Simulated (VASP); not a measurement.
VASP runs on GaSb (space group F-43m) share one base input (PBE GGA, plane waves, VASP's PBE PAW potentials (set 64)) and change the settings named in each case.

INCAR:
```
ALGO=Normal
EDIFF=1E-6
ENCUT=300
GGA=PE
ISIF=2
ISMEAR=1
LASPH=T
LCHARG=F
LMAXMIX=4
LREAL=F
LWAVE=F
NELM=100
PREC=Accurate
SIGMA=0.1
SYSTEM=GaSb
```

**POSCAR**
```
GaSb
1
    0.0000000000     3.1084970000     3.1084970000
    3.1084970000     0.0000000000     3.1084970000
    3.1084970000     3.1084970000     0.0000000000
Ga Sb
1 1
Direct
  0.0000000000   0.0000000000   0.0000000000
  0.7500000000   0.7500000000   0.7500000000
```

File KPOINTS:
```
Automatic mesh
0
Gamma
6 6 6
0 0 0
```

POTCAR, in this order: Ga_d Sb (PBE.64 set). Program: vasp_std.

### Question
The input is changed, and against the base run the pressure rises by 1.05 GPa. Name the change that produced these shifts.
A. GGA = PS
B. GGA removed, LMIXTAU = .TRUE., METAGGA = R2SCAN
C. GGA = RE
D. GGA_COMPAT = .FALSE., LNONCOLLINEAR = .TRUE., LSORBIT = .TRUE., MAGMOM = 0.0 0.0 0.0 0.0 0.0 0.0, program vasp_ncl

### Answer
C, GGA = RE

At this cut-off the stress carries a Pulay error, which pulls relaxed volumes low.

The structure comes from a computed database's GaSb entry; how it stands against other phases isn't given here. The cell was not relaxed at this level.
